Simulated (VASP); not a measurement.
Wanted: the native input for a VASP 6.6.1 run.

```yaml
Task: single point
Functional: PBE
Dispersion: D3(BJ)
Potentials_or_basis: VASP PAW PBE potentials, release 64 (Pt, S, Se)
Cutoff: 520 eV
k_mesh: 15 × 15 × 1
Occupations: gaussian, width 0.1 eV
Spin: no spin polarisation
Dipole_correction: yes
Further_INCAR_settings: ALGO = Fast; EDIFF = 1e-06; NBANDS = 18
```

The structure of PtSeS lies in POSCAR:

```
PtSeS
1.0
    3.4829596935      0.0000000000      0.0000000000
   -1.7414798467      3.0163315749      0.0000000000
    0.0000000000      0.0000000000     32.0000000000
Pt S Se
1 1 1
Direct
    0.0000000000      0.0000000000      0.5031719651
    0.3333333333      0.6666666667      0.5444964023
    0.3333333333      0.6666666667      0.4523316326
```

The cell was built by a generator and needn't be a form met in nature.

One way to write it, as run:

INCAR

```
SYSTEM = PtSeS
PREC     = Accurate       ! precision mode
ENCUT    = 520            ! plane-wave cutoff, eV
EDIFF    = 1E-6           ! SCF threshold, eV
ISMEAR   = 0              ! smearing method
SIGMA    = 0.1            ! smearing width, eV
LREAL    = .FALSE.        ! projectors in reciprocal space
LASPH    = .TRUE.         ! aspherical terms in the spheres
NELM     = 100            ! most SCF steps
ALGO     = Fast           ! electronic algorithm
ISIF     = 2              ! what is computed and relaxed
LWAVE    = .FALSE.        ! write WAVECAR
LCHARG   = .FALSE.        ! write CHGCAR
LDIPOL   = .TRUE.       
IDIPOL   = 3            
DIPOL    = 0.5 0.5 0.500
GGA      = PE             ! functional
IVDW     = 12             ! dispersion correction
NBANDS   = 18             ! bands
```

KPOINTS

```
regular mesh
0
G
  15 15 1
  0 0 0
```

Potentials or basis: VASP PAW PBE potentials, release 64 (Pt, S, Se).

Launch:

```console
$ cat potpaw_PBE.64/Pt/POTCAR potpaw_PBE.64/S/POTCAR potpaw_PBE.64/Se/POTCAR > POTCAR
$ mpirun -np 1 vasp_std > vasp.out
```

Results of the run:

- Largest force: 0.030 eV/Å
- Band gap on the k mesh: none (metal or under the smearing width)
- Dispersion energy per atom: -0.299 eV

Run time: 2.7 min on 1 thread of AMD EPYC 9R45 96-Core Processor (Zen 5), with other jobs on the host, peak memory 0.54 GiB.
